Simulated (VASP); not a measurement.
Computed with PBEsol GGA, VASP's PBE PAW potentials (set 64) (plane waves; VASP).

The input files of a VASP run:

KPOINTS:
```
Automatic
0
gamma
  8 8 8
0 0 0
```

### INCAR
```
! general
SYSTEM  = EuO
PREC    = Accurate
ENCUT   = 600
LREAL   = .False.
LASPH   = .True.

! electronic loop
EDIFF   = 1E-7
NELM    = 100
ALGO    = Normal
LMAXMIX = 6

! smearing
ISMEAR  = 0
SIGMA   = 0.05

! functional
GGA     = PS

! ions
ISIF    = 2

! output
LWAVE   = .False.
LCHARG  = .False.
```

### POSCAR
```
EuO
1
    0.0000000000     2.4366345235     2.4488789181
    2.4366345235     0.0000000000     2.4488789181
    2.4366345235     2.4366345235     0.0000000000
Eu O
1 1
Direct
  0.0000000000   0.0000000000   0.0000000000
  0.5000000000   0.5000000000   0.5000000000
```

POTCAR, in this order: Eu_2 O (PBE.64 set). Program: vasp_std.

What VASP printed:

**OSZICAR**
```
       N       E                     dE             d eps       ncg     rms          rms(c)
DAV:   1     0.101457752154E+03    0.10146E+03   -0.68378E+03  1322   0.137E+03
DAV:   2    -0.686231646674E+01   -0.10832E+03   -0.10197E+03  1924   0.350E+02
DAV:   3    -0.156088780237E+02   -0.87466E+01   -0.84236E+01  2030   0.102E+02
DAV:   4    -0.157599462116E+02   -0.15107E+00   -0.15069E+00  2100   0.113E+01
DAV:   5    -0.157607482430E+02   -0.80203E-03   -0.80110E-03  1886   0.654E-01    0.190E+01
DAV:   6    -0.141337009716E+02    0.16270E+01   -0.11093E+01  2061   0.290E+01    0.186E+01
DAV:   7    -0.140537387598E+02    0.79962E-01   -0.46345E-01  1989   0.664E+00    0.112E+01
DAV:   8    -0.140541603229E+02   -0.42156E-03   -0.84024E-02  1911   0.374E+00    0.459E-01
DAV:   9    -0.140536502077E+02    0.51012E-03   -0.27722E-03  1953   0.510E-01    0.162E-01
DAV:  10    -0.140537176535E+02   -0.67446E-04   -0.52537E-04  2015   0.287E-01    0.626E-02
DAV:  11    -0.140537169151E+02    0.73841E-06   -0.18488E-05  2108   0.590E-02    0.150E-02
DAV:  12    -0.140537175948E+02   -0.67970E-06   -0.49521E-06  1468   0.233E-02    0.147E-03
DAV:  13    -0.140537176137E+02   -0.18872E-07   -0.30057E-07  1676   0.603E-03
   1 F= -.14053718E+02 E0= -.14053718E+02  d E =-.112707E-17
```

### OUTCAR
```
------------------------ aborting loop because EDIFF is reached ----------------------------------------
  FORCE on cell =-STRESS in cart. coord.  units (eV):
  Direction    XX          YY          ZZ          XY          YZ          ZX
  --------------------------------------------------------------------------------------
  Total        0.2916980      0.2916980      0.0726118      0.0000000     -0.0000000     -0.0000000
  in kB       16.0718508     16.0718508      4.0007355      0.0000000     -0.0000000     -0.0000000
  external PRESSURE =      12.0481457 kB  Pullay stress =       0.0000000 kB
  volume of cell :       29.08
      direct lattice vectors                 reciprocal lattice vectors
     0.000000000  2.436634523  2.448878918    -0.205201065  0.205201065  0.204175060
     2.436634523  0.000000000  2.448878918     0.205201065 -0.205201065  0.204175060
     2.436634523  2.436634523  0.000000000     0.205201065  0.205201065 -0.204175060
  FREE ENERGIE OF THE ION-ELECTRON SYSTEM (eV)
  ---------------------------------------------------
  free  energy   TOTEN  =       -14.0537176137 eV

  energy  without entropy=      -14.0537176137  energy(sigma->0) =      -14.05371761
```
(Selected blocks of OUTCAR.)

The 4f electrons are frozen in the core of the lanthanide potential, so 4f levels, which can set the real gap, and their magnetism are missing.

The compound is EuO in the rock salt structure. This cell was strained or had an atom moved on purpose.
